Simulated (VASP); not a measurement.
Calculation: LDA (Ceperley-Alder, Perdew-Zunger), VASP's LDA PAW potentials (set 64) (plane waves; VASP 6.6.1).

VASP ran on this input.

### INCAR
```
# general
SYSTEM  = RuAl
PREC    = Accurate
ENCUT   = 500
LREAL   = .FALSE.   # projection in real space or not
LASPH   = .TRUE.   # aspherical one-centre terms

# electronic loop
EDIFF   = 1E-6
NELM    = 100
ALGO    = Normal   # blocked Davidson
LMAXMIX = 4

# smearing
ISMEAR  = 1
SIGMA   = 0.1

# ions
IBRION  = 2
NSW     = 40   # most ionic steps
ISIF    = 3
EDIFFG  = -0.02
PSTRESS = 200   # kbar

# output
LWAVE   = .FALSE.
LCHARG  = .FALSE.
```

File POSCAR:
```
RuAl
1
    2.8843626478     0.0000000000    -0.0000000000
    0.0000000000     2.8843626478    -0.0000000000
    0.0000000000     0.0000000000     2.8843626478
Al Ru
1 1
Direct
  0.5000000000   0.5000000000   0.5000000000
  0.0000000000   0.0000000000   0.0000000000
```

KPOINTS:
```
Automatic mesh
0
Gamma
13 13 13
0 0 0
```

POTCAR, in this order: Al Ru_pv (LDA.64 set). Program: vasp_std.

Problem. Predict the energy per atom (σ→0, without the PV term) and the band gap (on the k-mesh).

Solution. 
The energy per atom (σ→0) is -8039 meV/atom. The band gap (on the k-mesh) comes out as none (metal, semimetal or under 0.01 eV).

OSZICAR:
```
...
DAV:   5    -0.167775672279E+02   -0.48759E-03   -0.48756E-03  2520   0.604E-01    0.157E+01
DAV:   6    -0.161562389586E+02    0.62133E+00   -0.31999E+00  2124   0.211E+01    0.297E+00
DAV:   7    -0.160978951363E+02    0.58344E-01   -0.18593E-01  2132   0.537E+00    0.275E+00
DAV:   8    -0.160780736444E+02    0.19821E-01   -0.16302E-02  2180   0.996E-01    0.249E-01
DAV:   9    -0.160779781272E+02    0.95517E-04   -0.60010E-04  2352   0.263E-01    0.130E-01
DAV:  10    -0.160779535106E+02    0.24617E-04   -0.78040E-05  2296   0.112E-01    0.923E-03
DAV:  11    -0.160779533672E+02    0.14344E-06   -0.18267E-06  2112   0.134E-02
   1 F= -.13082456E+02 E0= -.13082821E+02  d E =-.130825E+02
```

F and E0 in the last line of OSZICAR include the PV term of the external pressure, so they lie above the energy in the DAV lines. The compound is RuAl in the CsCl type structure. It was relaxed first under an external pressure of 20 GPa. The electron count is odd and the run is not spin-polarised, which forces a metal.
